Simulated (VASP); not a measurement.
# SrCd (Pm-3m) in VASP: a series of runs

Runs on SrCd. Level: PBEsol. Tasks: single point.

Program: VASP 6.6.1. These are calculated values, not measurements. Logs are shortened: lines on timing, memory, paths and dates and some standing lists are left out, and cuts for length are marked.

**1. The cell of the first run**

Symmetry: Pm-3m, No. 221, cubic system. The conventional cell has a = 3.999 Å, b = 3.999 Å, c = 3.999 Å, α = 90.00°, β = 90.00°, γ = 90.00°. Within 4.6 Å of Sr (site symmetry m-3m) lie 8 Cd at 3.46 Å and 6 Sr at 4.00 Å. Cd (site symmetry m-3m) has 8 Sr at 3.46 Å and 6 Cd at 4.00 Å within 4.6 Å.

**2. Single point, PBEsol (31.97 Å³/atom)**

The input, INCAR:

```
SYSTEM = SrCd
PREC     = Accurate       ! precision mode
ENCUT    = 520            ! plane-wave cutoff, eV
EDIFF    = 1E-6           ! SCF threshold, eV
ISMEAR   = 0              ! smearing method
SIGMA    = 0.05           ! smearing width, eV
LREAL    = .FALSE.        ! projectors in reciprocal space
LASPH    = .TRUE.         ! aspherical terms in the spheres
NELM     = 60             ! most SCF steps
ALGO     = Normal         ! electronic algorithm
ISIF     = 2              ! what is computed and relaxed
LWAVE    = .FALSE.        ! write WAVECAR
LCHARG   = .FALSE.        ! write CHGCAR
GGA      = PS             ! functional
NBANDS   = 18             ! bands
```

The input, KPOINTS:

```
Automatic mesh
0
G
  8 8 8
  0 0 0
```

The input, POSCAR:

```
SrCd
1.0
    3.9988441975      0.0000000000      0.0000000000
    0.0000000000      3.9988441975      0.0000000000
    0.0000000000      0.0000000000      3.9988441975
Sr Cd
1 1
Direct
    0.0000000000      0.0000000000      0.0000000000
    0.5000000000      0.5000000000      0.5000000000
```

Potentials or basis: VASP PAW PBE potentials, release 64 (Sr_sv, Cd).

On the command line:

```sh
$ cat potpaw_PBE.64/Sr_sv/POTCAR potpaw_PBE.64/Cd/POTCAR > POTCAR
$ mpirun -np 1 vasp_std > vasp.out
```

OUTCAR:

```text
SYSTEM = SrCd
   PREC = Accurate
   ENCUT = 520
   EDIFF = 1E-6
   ISMEAR = 0
   LREAL = .FALSE.
   LASPH = .TRUE.
   NELM = 60
   ISIF = 2
   GGA = PS

 ion  position               nearest neighbor table
   1  0.000  0.000  0.000-   2 3.46   2 3.46   2 3.46   2 3.46   2 3.46   2 3.46   2 3.46   2 3.46

   2  0.500  0.500  0.500-   1 3.46   1 3.46   1 3.46   1 3.46   1 3.46   1 3.46   1 3.46   1 3.46

  LATTYP: Found a simple cubic cell.
 ALAT       =     3.9988441975

  Lattice vectors:

 A1 = (   3.9988441975,   0.0000000000,   0.0000000000)
 A2 = (   0.0000000000,   3.9988441975,   0.0000000000)
 A3 = (   0.0000000000,   0.0000000000,   3.9988441975)

Analysis of symmetry for initial positions (statically):
=====================================================================
 Subroutine PRICEL returns:
 Original cell was already a primitive cell.

 Routine SETGRP: Setting up the symmetry group for a
 simple cubic supercell.

 Subroutine GETGRP returns: Found 48 space group operations
 (whereof 48 operations were pure point group operations)
 out of a pool of 48 trial point group operations.

The static configuration has the point symmetry O_h .

Analysis of symmetry for dynamics (positions and initial velocities):
=====================================================================
 Subroutine PRICEL returns:
 Original cell was already a primitive cell.

 Routine SETGRP: Setting up the symmetry group for a
 simple cubic supercell.

 Subroutine GETGRP returns: Found 48 space group operations
 (whereof 48 operations were pure point group operations)
 out of a pool of 48 trial point group operations.

The dynamic configuration has the point symmetry O_h .

 Subroutine INISYM returns: Found 48 space group operations
 (whereof 48 operations are pure point group operations),
 and found     1 'primitive' translations

----------------------------------------------------------------------------------------

                                     Primitive cell

  volume of cell :      63.9445

  direct lattice vectors                    reciprocal lattice vectors
     3.998844197  0.000000000  0.000000000     0.250072259  0.000000000  0.000000000
     0.000000000  3.998844197  0.000000000     0.000000000  0.250072259  0.000000000
     0.000000000  0.000000000  3.998844197     0.000000000  0.000000000  0.250072259

  length of vectors
     3.998844197  3.998844197  3.998844197     0.250072259  0.250072259  0.250072259

  position of ions in fractional coordinates (direct lattice)
[... 73 lines left out ...]
   ISPIN  =      1    spin polarized calculation?
   LNONCOLLINEAR =      F non collinear calculations
   LSORBIT =      F    spin-orbit coupling
   LASPH  =      T    aspherical Exc in radial PAW
   ENCUT  =  520.0 eV  38.22 Ry    6.18 a.u.   7.44  7.44  7.44*2*pi/ulx,y,z
   NELM   =     60;   NELMIN=  2; NELMDL= -5     # of ELM steps
   EDIFF  = 0.1E-05   stopping-criterion for ELM
   LREAL  =      F    real-space projection
   EDIFFG = 0.1E-04   stopping-criterion for IOM
   NSW    =      0    number of steps for IOM
   IBRION =     -1    ionic relax: 0-MD 1-quasi-New 2-CG
   NFREE  =      0    steps in history (QN), initial steepest desc. (CG)
   ISIF   =      2    stress and relaxation
   ISYM   =      2    0-nonsym 1-usesym 2-fastsym
   POTIM  = 0.5000    time-step for ionic-motion
   TEBEG  =    0.0;   TEEND  =   0.0 temperature during run
   PSTRESS=    0.0 pullay stress
   NELECT =      22.0000    total number of electrons
   NUPDOWN=      -1.0000    fix difference up-down
   EMIN   =  10.00;   EMAX   =-10.00  energy-range for DOS
   EFERMI =   0.00;   METHOD = LEGACY
   ISMEAR =     0;   SIGMA  =   0.05  broadening in eV -4-tet -1-fermi 0-gaus
   EFERMI_NEDOS =   21; number of points for ismear=-14 and -15
   IALGO  =     38    algorithm
   IMIX   =      4    mixing-type and parameters
     AMIX     =   0.40;   BMIX     =  1.00
     AMIX_MAG =   1.60;   BMIX_MAG =  1.00
  volume/ion in A,a.u.               =      31.97       215.76
  Fermi-wavevector in a.u.,A,eV,Ry     =   1.147135  2.167771 17.904165  1.315919
  Thomas-Fermi vector in A             =   2.283816
   LORBIT       =      0    0 simple, 1 ext, 2 COOP (PROOUT), +10 PAW based schemes
   GGA     = PS    functional components
   LHFCALC =     F    Hartree Fock is set to
   AEXX    =    0.0000 exact exchange contribution
   IVDW    =     0    specifies the selected vdW correction
   LEPSILON=     F    determine dielectric tensor
   LRPA    =     F    only Hartree local field effects (RPA)
 non-spin polarized calculation
 Gauss-broadening in eV      SIGMA  =   0.05
  energy-cutoff  :      520.00
  volume of cell :       63.94
 maximum number of plane-waves:      1751
 NGX is ok and might be reduce to    30
   NGX = 15   NGY = 15   NGZ = 15

 number of electron      21.9999999 magnetization

 Free energy of the ion-electron system (eV)
  ---------------------------------------------------
  ext. energy  EPLUGINS =         0.00000000
  ---------------------------------------------------
  free energy    TOTEN  =        -3.66864891 eV

  energy without entropy =       -3.66580181  energy(sigma->0) =       -3.66722536

 E-fermi :   2.1984     XC(G=0):  -9.2986

 val. band max:        2.1704062694   @ k =   0.2500   0.1250   0.0000
 cond. band min:       2.2192659636   @ k =   0.3750   0.3750   0.1250
 fundamental gap:      0.0488596942
 Fermi energy:         2.1983722198

 k-point     1 :       0.0000    0.0000    0.0000
  band No.  band energies     occupation
      1     -33.5051      2.00000
      2     -15.4635      2.00000
      3     -15.4635      2.00000
      4     -15.4635      2.00000
      5      -6.4483      2.00000
      6      -6.4483      2.00000
[... 481 lines left out ...]
      5      -6.4283      2.00000
      6      -6.3588      2.00000
[... 10 lines left out ...]
     17       8.5149      0.00000
     18       9.0314      0.00000

 [... further k-points ...]
[... 5 lines left out ...]
  --------------------------------------------------------------------------------------
  -------------------------------------------------------------------------------------
  Total       -0.1925578     -0.1925578     -0.1925578      0.0000000      0.0000000     -0.0000000
  in kB       -4.8246768     -4.8246768     -4.8246768      0.0000000      0.0000000     -0.0000000
  external PRESSURE =      -4.8246768 kB  Pullay stress =       0.0000000 kB

 VOLUME and BASIS-vectors are now :
 -----------------------------------------------------------------------------
  energy-cutoff  :      520.00
  volume of cell :       63.94
      direct lattice vectors                 reciprocal lattice vectors
     3.998844197  0.000000000  0.000000000     0.250072259  0.000000000  0.000000000
     0.000000000  3.998844197  0.000000000     0.000000000  0.250072259  0.000000000
     0.000000000  0.000000000  3.998844197     0.000000000  0.000000000  0.250072259

 POSITION                                       TOTAL-FORCE (eV/Angst)
 -----------------------------------------------------------------------------------
      0.00000      0.00000      0.00000         0.000000      0.000000      0.000000
      1.99942      1.99942      1.99942         0.000000      0.000000      0.000000
 -----------------------------------------------------------------------------------
    total drift:                                0.000000      0.000000      0.000000

  FREE ENERGIE OF THE ION-ELECTRON SYSTEM (eV)
  ---------------------------------------------------
  free  energy   TOTEN  =        -3.6686489109 eV

  energy  without entropy=       -3.6658018105  energy(sigma->0) =       -3.66722536
```

OSZICAR:

```text
N       E                     dE             d eps       ncg     rms          rms(c)
DAV:   1     0.130660992400E+03    0.13066E+03   -0.10974E+04  1260   0.114E+03
DAV:   2     0.970524650844E+00   -0.12969E+03   -0.12534E+03  1348   0.274E+02
DAV:   3    -0.377970396927E+01   -0.47502E+01   -0.47201E+01  1968   0.497E+01
DAV:   4    -0.383841304995E+01   -0.58709E-01   -0.58543E-01  1564   0.414E+00
DAV:   5    -0.383899139635E+01   -0.57835E-03   -0.57822E-03  1696   0.352E-01    0.173E+01
DAV:   6    -0.367652459990E+01    0.16247E+00   -0.55752E-01  1390   0.599E+00    0.914E+00
DAV:   7    -0.366954707134E+01    0.69775E-02   -0.45403E-02  1464   0.158E+00    0.163E+00
DAV:   8    -0.366863503329E+01    0.91204E-03   -0.58700E-03  1754   0.754E-01    0.207E-01
DAV:   9    -0.366862648137E+01    0.85519E-05   -0.48562E-04  1758   0.137E-01    0.313E-02
DAV:  10    -0.366864277751E+01   -0.16296E-04   -0.36614E-05  1914   0.311E-02    0.168E-02
DAV:  11    -0.366864917004E+01   -0.63925E-05   -0.37629E-06  1458   0.143E-02    0.526E-03
DAV:  12    -0.366864891088E+01    0.25916E-06   -0.28882E-07   794   0.378E-03
   1 F= -.36686489E+01 E0= -.36672254E+01  d E =-.284710E-02
```

It took 62 s on 1 thread of Intel Xeon 8259CL, shared host; peak memory 0.19 GiB.

Results:

- Free energy: -3.6686 eV
- Pressure: -0.5 GPa
- Band gap on the k mesh: zero (bands 11 and 12 overlap by 2.13 eV)

Caveat: the PAW data sets were made with another functional, which shifts forces and pressure a little.

**3. Single point, PBEsol (32.60 Å³/atom)**

This run uses another cell than the first one, of 32.60 Å³/atom.

The input, INCAR:

```
SYSTEM = SrCd
PREC = Accurate
ENCUT = 520
EDIFF = 1E-6
ISMEAR = 0
SIGMA = 0.05
LREAL = .FALSE.
LASPH = .TRUE.
NELM = 80
ALGO = Normal
ISIF = 2
LWAVE = .FALSE.
LCHARG = .FALSE.
GGA = PS
NBANDS = 18
```

The input, KPOINTS:

```
regular mesh
0
G
  8 8 8
  0 0 0
```

The input, POSCAR:

```
SrCd
1.0
    4.0248114458      0.0000000000      0.0000000000
    0.0000000000      4.0248114458      0.0000000000
    0.0000000000      0.0000000000      4.0248114458
Sr Cd
1 1
Direct
    0.0000000000      0.0000000000      0.0000000000
    0.5000000000      0.5000000000      0.5000000000
```

Potentials or basis: VASP PAW PBE potentials, release 64 (Sr_sv, Cd).

On the command line:

```sh
$ cat potpaw_PBE.64/Sr_sv/POTCAR potpaw_PBE.64/Cd/POTCAR > POTCAR
$ mpirun -np 1 vasp_std > vasp.out
```

It took 52 s on 1 thread of Intel Xeon 8259CL, shared host; peak memory 0.19 GiB.

The run converged. Its results:

| Item | Value |
| --- | --- |
| Free energy | -3.6629 eV |
| Pressure | -1.0 GPa |
| Band gap on the k mesh | zero (bands 11 and 12 overlap by 2.10 eV) |

Levels at points of the mesh, in eV from the Fermi level:
```tsv
k point	band 7	band 8	band 9	band 10	band 11	band 12	band 13	band 14	band 15	band 16
(0.00, 0.00, 0.00)	-8.47	-8.47	-8.47	-5.80	1.31	1.31	3.94	3.94	3.94	5.16
(0.50, 0.00, 0.00)	-8.50	-8.46	-8.45	-3.62	-2.44	1.72	2.22	2.22	5.21	6.09
(0.50, 0.50, 0.00)	-8.53	-8.53	-8.35	-3.14	-0.05	-0.05	1.06	3.81	3.81	6.09
(0.50, 0.50, 0.50)	-8.55	-8.34	-8.34	-0.82	-0.78	-0.78	-0.78	4.50	4.50	4.50
```

Caveat: the PAW data sets were made with another functional, which shifts forces and pressure a little.

The gap in the log of VASP goes by the Fermi energy; the results here count the filled bands.